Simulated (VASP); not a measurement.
All values below come from SCAN meta-GGA, VASP's PBE PAW potentials (set 64) (plane waves; VASP 6.6.1).

VASP ran on this input.

### POSCAR
```
EuO
1
    0.0000000000     2.4302205299     2.4302205299
    2.4302205299     0.0000000000     2.4302205299
    2.4302205299     2.4302205299     0.0000000000
Eu O
1 1
Direct
  0.0000000000   0.0000000000   0.0000000000
  0.5000000000   0.5000000000   0.5000000000
```

INCAR:
```
SYSTEM = EuO
PREC = Accurate
ENCUT = 520
EDIFF = 1E-7
NELM = 100
ALGO = Normal
LREAL = .FALSE.
LASPH = .TRUE.
ISMEAR = 0
SIGMA = 0.05
METAGGA = SCAN
LMIXTAU = .TRUE.
LMAXMIX = 6
LWAVE = .FALSE.
LCHARG = .FALSE.
ISIF = 2
```

### KPOINTS
```
Automatic mesh
0
Gamma
9 9 9
0 0 0
```

POTCAR, in this order: Eu_2 O (PBE.64 set). Program: vasp_std.

Output of the run:

### OUTCAR
```
 ion  position               nearest neighbor table
   1  0.000  0.000  0.000-   2 2.43   2 2.43   2 2.43   2 2.43   2 2.43   2 2.43
   2  0.500  0.500  0.500-   1 2.43   1 2.43   1 2.43   1 2.43   1 2.43   1 2.43
  LATTYP: Found a face centered cubic cell.
 ALAT       =     4.8604410598
 Subroutine PRICEL returns:
 Original cell was already a primitive cell.
 Subroutine GETGRP returns: Found 48 space group operations
The static configuration has the point symmetry O_h .
The dynamic configuration has the point symmetry O_h .
 Subroutine INISYM returns: Found 48 space group operations
 Subroutine IBZKPT returns following result:
 Found     35 irreducible k-points:

 Following reciprocal coordinates:
            Coordinates               Weight
  0.000000  0.000000  0.000000      1.000000
  0.111111  0.000000  0.000000      8.000000
  0.222222  0.000000  0.000000      8.000000
  0.333333  0.000000  0.000000      8.000000
  0.444444  0.000000  0.000000      8.000000
  0.111111  0.111111  0.000000      6.000000
  0.222222  0.111111  0.000000     24.000000
  0.333333  0.111111  0.000000     24.000000
  0.444444  0.111111  0.000000     24.000000
 -0.444444  0.111111  0.000000     24.000000
 -0.333333  0.111111  0.000000     24.000000
 -0.222222  0.111111  0.000000     24.000000
 -0.111111  0.111111  0.000000     12.000000
  0.222222  0.222222  0.000000      6.000000
  0.333333  0.222222  0.000000     24.000000
  0.444444  0.222222  0.000000     24.000000
 -0.444444  0.222222  0.000000     24.000000
 -0.333333  0.222222  0.000000     24.000000
 -0.222222  0.222222  0.000000     12.000000
  0.333333  0.333333  0.000000      6.000000
  0.444444  0.333333  0.000000     24.000000
 -0.444444  0.333333  0.000000     24.000000
 -0.333333  0.333333  0.000000     12.000000
  0.444444  0.444444  0.000000      6.000000
 -0.444444  0.444444  0.000000     12.000000
  0.333333  0.222222  0.111111     24.000000
  0.444444  0.222222  0.111111     48.000000
 -0.444444  0.222222  0.111111     48.000000
  0.444444  0.333333  0.111111     24.000000
 -0.444444  0.333333  0.111111     48.000000
 -0.333333  0.333333  0.111111     48.000000
 -0.222222  0.333333  0.111111     24.000000
 -0.444444  0.444444  0.111111     24.000000
 -0.333333  0.444444  0.111111     24.000000
 -0.333333  0.444444  0.222222     24.000000
   k-points           NKPTS =     35   k-points in BZ     NKDIM =     35   number of bands    NBANDS=     11
   number of dos      NEDOS =    301   number of ions     NIONS =      2
   total plane-waves  NPLWV =  21952
   dimension x,y,z NGX =    28 NGY =   28 NGZ =   28
   dimension x,y,z NGXF=    56 NGYF=   56 NGZF=   56
   ions per type =               1   1
   PREC   = accura    normal or accurate (medium, high low for compatibility)
   ISTART =      0    job   : 0-new  1-cont  2-samecut
   ICHARG =      2    charge: 1-file 2-atom 10-const
   ISPIN  =      1    spin polarized calculation?
   LNONCOLLINEAR =      F non collinear calculations
   LSORBIT =      F    spin-orbit coupling
   INIWAV =      1    electr: 0-lowe 1-rand  2-diag
   ENCUT  =  520.0 eV  38.22 Ry    6.18 a.u.   6.39  6.39  6.39*2*pi/ulx,y,z
   NELM   =    100;   NELMIN=  2; NELMDL= -5     # of ELM steps
   EDIFF  = 0.1E-06   stopping-criterion for ELM
   LREAL  =      F    real-space projection
   NLSPLINE    = F    spline interpolate recip. space projectors
   LMAXMIX     =    6 max onsite mixed and CHGCAR
   VOSKOWN=      0    Vosko Wilk Nusair interpolation
   EDIFFG = 0.1E-05   stopping-criterion for IOM
   NSW    =      0    number of steps for IOM
   NBLOCK =      1;   KBLOCK =      1    inner block; outer block
   IBRION =     -1    ionic relax: 0-MD 1-quasi-New 2-CG
...
```

OSZICAR:
```
       N       E                     dE             d eps       ncg     rms          rms(c)
DAV:   1     0.606889071816E+02    0.60689E+02   -0.65669E+03   786   0.129E+03
DAV:   2    -0.509639433254E+02   -0.11165E+03   -0.10649E+03  1152   0.346E+02
DAV:   3    -0.596236314548E+02   -0.86597E+01   -0.84267E+01  1208   0.100E+02
DAV:   4    -0.597619329602E+02   -0.13830E+00   -0.13791E+00  1230   0.103E+01
DAV:   5    -0.597631554720E+02   -0.12225E-02   -0.12221E-02  1080   0.845E-01    0.205E+01
DAV:   6    -0.554695973802E+02    0.42936E+01   -0.84476E+00  1174   0.324E+01    0.175E+01
DAV:   7    -0.554502389043E+02    0.19358E-01   -0.68581E-01  1168   0.108E+01    0.104E+01
DAV:   8    -0.545963922588E+02    0.85385E+00   -0.61739E-01  1100   0.110E+01    0.866E-01
DAV:   9    -0.553265020504E+02   -0.73011E+00   -0.49248E-01  1148   0.870E+00    0.171E+00
DAV:  10    -0.554366495216E+02   -0.11015E+00   -0.38927E-02  1145   0.233E+00    0.128E+00
DAV:  11    -0.554531945610E+02   -0.16545E-01   -0.37156E-03  1148   0.680E-01    0.105E+00
DAV:  12    -0.554756692238E+02   -0.22475E-01   -0.96698E-02   961   0.270E+00    0.344E-01
DAV:  13    -0.554746465472E+02    0.10227E-02   -0.49721E-03  1047   0.825E-01    0.276E-01
DAV:  14    -0.554746396673E+02    0.68799E-05   -0.42233E-04  1105   0.191E-01    0.179E-01
DAV:  15    -0.554743992522E+02    0.24042E-03   -0.32331E-04   963   0.182E-01    0.106E-01
DAV:  16    -0.554744050972E+02   -0.58450E-05   -0.38199E-04  1000   0.160E-01    0.552E-03
DAV:  17    -0.554743865915E+02    0.18506E-04   -0.27752E-05  1075   0.596E-02    0.125E-02
DAV:  18    -0.554743878418E+02   -0.12503E-05   -0.26327E-06  1144   0.172E-02    0.681E-03
DAV:  19    -0.554743920953E+02   -0.42535E-05   -0.52930E-06  1218   0.215E-02    0.415E-03
DAV:  20    -0.554743918758E+02    0.21947E-06   -0.11435E-06  1083   0.111E-02    0.579E-04
DAV:  21    -0.554743920242E+02   -0.14836E-06   -0.28661E-08   430   0.221E-03    0.215E-04
DAV:  22    -0.554743920506E+02   -0.26455E-07   -0.26624E-09   430   0.109E-03
   1 F= -.55474392E+02 E0= -.55474392E+02  d E =-.165680E-14
```

OUTCAR:
```
------------------------ aborting loop because EDIFF is reached ----------------------------------------
  FORCE on cell =-STRESS in cart. coord.  units (eV):
  Direction    XX          YY          ZZ          XY          YZ          ZX
  --------------------------------------------------------------------------------------
  Total        0.7689753      0.7689753      0.7689753      0.0000000      0.0000000      0.0000000
  in kB       42.9196277     42.9196277     42.9196277      0.0000000      0.0000000      0.0000000
  external PRESSURE =      42.9196277 kB  Pullay stress =       0.0000000 kB
  volume of cell :       28.71
      direct lattice vectors                 reciprocal lattice vectors
     0.000000000  2.430220530  2.430220530    -0.205742645  0.205742645  0.205742645
     2.430220530  0.000000000  2.430220530     0.205742645 -0.205742645  0.205742645
     2.430220530  2.430220530  0.000000000     0.205742645  0.205742645 -0.205742645
 POSITION                                       TOTAL-FORCE (eV/Angst)
 -----------------------------------------------------------------------------------
      0.00000      0.00000      0.00000         0.000000     -0.000000      0.000000
      2.43022      2.43022      2.43022        -0.000000      0.000000     -0.000000
 -----------------------------------------------------------------------------------
    total drift:                                0.000000      0.000000      0.000000
  FREE ENERGIE OF THE ION-ELECTRON SYSTEM (eV)
  ---------------------------------------------------
  free  energy   TOTEN  =       -55.4743920506 eV

  energy  without entropy=      -55.4743920506  energy(sigma->0) =      -55.47439205
```
(Selected blocks of OUTCAR.)

The 4f electrons are frozen in the core of the lanthanide potential, so 4f levels, which can set the real gap, and their magnetism are missing.

The compound is EuO in the rock salt structure. This cell is one point of a volume scan, at 0.97 of the reference volume.
